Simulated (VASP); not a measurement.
Output of a VASP run:

### OSZICAR
```
       N       E                     dE             d eps       ncg     rms          rms(c)
DAV:   1     0.829358454309E+02    0.82936E+02   -0.76243E+03   416   0.118E+03
DAV:   2    -0.153890657583E+01   -0.84475E+02   -0.82144E+02   421   0.281E+02
DAV:   3    -0.755854715775E+01   -0.60196E+01   -0.59980E+01   546   0.805E+01
DAV:   4    -0.769526011949E+01   -0.13671E+00   -0.13669E+00   494   0.130E+01
DAV:   5    -0.770089547945E+01   -0.56354E-02   -0.56352E-02   579   0.246E+00    0.326E+00
DAV:   6    -0.746191948064E+01    0.23898E+00   -0.27023E-01   501   0.236E+00    0.184E+00
DAV:   7    -0.740041305687E+01    0.61506E-01   -0.21781E-01   486   0.317E+00    0.472E-01
DAV:   8    -0.740177948901E+01   -0.13664E-02   -0.16510E-02   486   0.169E+00    0.176E-01
DAV:   9    -0.740205653287E+01   -0.27704E-03   -0.15922E-03   516   0.479E-01    0.396E-02
DAV:  10    -0.740203584714E+01    0.20686E-04   -0.13949E-04   464   0.756E-02    0.155E-02
DAV:  11    -0.740204943187E+01   -0.13585E-04   -0.60679E-05   484   0.728E-02    0.105E-02
DAV:  12    -0.740204999106E+01   -0.55919E-06   -0.28002E-06   495   0.212E-02
   1 F= -.74020500E+01 E0= -.74020211E+01  d E =-.740205E+01
       N       E                     dE             d eps       ncg     rms          rms(c)
DAV:   1    -0.749081775306E+01   -0.88768E-01   -0.17912E+00   506   0.230E+01    0.149E+00
DAV:   2    -0.742193268932E+01    0.68885E-01   -0.12902E-01   506   0.591E+00    0.671E-01
DAV:   3    -0.740765524475E+01    0.14277E-01   -0.38597E-02   511   0.310E+00    0.127E-01
DAV:   4    -0.740665853517E+01    0.99671E-03   -0.17502E-03   472   0.414E-01    0.383E-02
DAV:   5    -0.740655469189E+01    0.10384E-03   -0.11459E-04   602   0.105E-01    0.152E-02
DAV:   6    -0.740651717562E+01    0.37516E-04   -0.46025E-05   486   0.113E-01    0.599E-03
DAV:   7    -0.740651523526E+01    0.19404E-05   -0.23340E-06   442   0.195E-02    0.294E-03
DAV:   8    -0.740651579143E+01   -0.55617E-06   -0.20248E-07   273   0.388E-03
   2 F= -.74065158E+01 E0= -.74065083E+01  d E =-.446580E-02
       N       E                     dE             d eps       ncg     rms          rms(c)
DAV:   1    -0.740731343087E+01   -0.79820E-03   -0.15699E-02   511   0.208E+00    0.142E-01
DAV:   2    -0.740668467580E+01    0.62876E-03   -0.11882E-03   506   0.571E-01    0.631E-02
DAV:   3    -0.740656246646E+01    0.12221E-03   -0.32658E-04   511   0.287E-01    0.123E-02
DAV:   4    -0.740655729076E+01    0.51757E-05   -0.14503E-05   457   0.359E-02    0.346E-03
DAV:   5    -0.740655728330E+01    0.74540E-08   -0.78362E-07   326   0.797E-03
   3 F= -.74065573E+01 E0= -.74065487E+01  d E =-.450729E-02
```

File OUTCAR:
```
------------------------ aborting loop because EDIFF is reached ----------------------------------------
  FORCE on cell =-STRESS in cart. coord.  units (eV):
  Direction    XX          YY          ZZ          XY          YZ          ZX
  --------------------------------------------------------------------------------------
  Total        0.0199400      0.0199400      0.0199400     -0.0000000     -0.0000000     -0.0000000
  in kB        0.4052422      0.4052422      0.4052422     -0.0000000     -0.0000000     -0.0000000
  external PRESSURE =       0.4052422 kB  Pullay stress =       0.0000000 kB
  volume of cell :       78.84
      direct lattice vectors                 reciprocal lattice vectors
     0.000000000  3.403272763  3.403272763    -0.146917404  0.146917404  0.146917404
     3.403272763  0.000000000  3.403272763     0.146917404 -0.146917404  0.146917404
     3.403272763  3.403272763 -0.000000000     0.146917404  0.146917404 -0.146917404
  FREE ENERGIE OF THE ION-ELECTRON SYSTEM (eV)
  ---------------------------------------------------
  free  energy   TOTEN  =        -7.4065572833 eV

  energy  without entropy=       -7.4065401230  energy(sigma->0) =       -7.40654870

 reached required accuracy - stopping structural energy minimisation
```
(Selected blocks of OUTCAR.)

**POSCAR**
```
Mg2Sn
1
    0.0000000000     3.3800000000     3.3800000000
    3.3800000000     0.0000000000     3.3800000000
    3.3800000000     3.3800000000     0.0000000000
Mg Sn
2 1
Direct
  0.2500000000   0.2500000000   0.2500000000
  0.7500000000   0.7500000000   0.7500000000
  0.0000000000   0.0000000000   0.0000000000
```

Q: Write an INCAR and KPOINTS that could have produced this output.

A: Several could match; the one computed here: the input of the run itself, PBE GGA, plane waves, VASP's PBE PAW potentials (set 64).

### INCAR
```
SYSTEM = Mg2Sn
PREC = Accurate; ENCUT = 400; LREAL = .FALSE.
LASPH = .TRUE.
EDIFF = 1E-6; NELM = 100; ALGO = Normal
LMAXMIX = 4
ISMEAR = 0; SIGMA = 0.05
GGA = PE
IBRION = 2; NSW = 60; ISIF = 3
EDIFFG = -0.01
LWAVE = .FALSE.; LCHARG = .FALSE.
```

File KPOINTS:
```
Automatic mesh
0
Gamma
6 6 6
0 0 0
```

POTCAR, in this order: Mg Sn_d (PBE.64 set). Program: vasp_std.

Energy and stress use the plane-wave basis of the starting cell.

The compound is Mg2Sn in the antifluorite structure. This run relaxes it. Symmetry was kept, so distortions that lower it aren't found.
